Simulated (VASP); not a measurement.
A convergence study with VASP on CdS (zinc blende): a few settings are varied, all else stays as given below, so the limit is that of these other settings.

```
CdS
1.0
    0.00000     2.91000     2.91000
    2.91000     0.00000     2.91000
    2.91000     2.91000     0.00000
Cd S
1 1
Direct
  0.00000   0.00000   0.00000
  0.25000   0.25000   0.25000
```

Calculation: HSE06 screened hybrid, VASP's PBE PAW potentials (set 64) (plane waves; VASP). The last row used: 520 eV cut-off, 4×4×4 Γ-centred mesh, Gaussian smearing of 0.050 eV, potentials Cd S.

Gaps are read on the run's mesh, which can miss a band edge.

| setting | E (eV/atom) | pressure (GPa) | gap on the mesh (eV) | electronic steps |
|---|---|---|---|---|
| ENCUT = 300, PRECFOCK = Fast | -3.7928 | 2.51 | 2.209 | 19 |
| ENCUT = 400, PRECFOCK = Fast | ___ | ___ | 2.216 | 19 |
| ENCUT = 520, PRECFOCK = Fast | ___ | 2.65 | 2.218 | 19 |
| ENCUT = 300, PRECFOCK = Normal | -3.7933 | 2.53 | 2.209 | 19 |
| ENCUT = 400, PRECFOCK = Normal | -3.7983 | 2.17 | 2.216 | 19 |
| ENCUT = 520, PRECFOCK = Normal | -3.8008 | 2.65 | 2.218 | 19 |
| ENCUT = 300, PRECFOCK = Accurate | -3.7933 | 2.53 | 2.209 | 19 |
| ENCUT = 400, PRECFOCK = Accurate | -3.7983 | 2.17 | 2.216 | 19 |
| ENCUT = 520, PRECFOCK = Accurate | -3.8008 | 2.65 | 2.218 | 19 |

Q: Fill in the missing entries.

A: 
- ENCUT = 400, PRECFOCK = Fast, E (eV/atom): -3.7984
- ENCUT = 400, PRECFOCK = Fast, pressure (GPa): 2.18
- ENCUT = 520, PRECFOCK = Fast, E (eV/atom): -3.8009

Left out are rungs that failed or repeat a setting and relaxations that didn't move; long series are thinned to 24 rows.

The compound is CdS in the zinc blende structure, a metastable form; wurtzite is the usual one. The cell was not relaxed at this level.
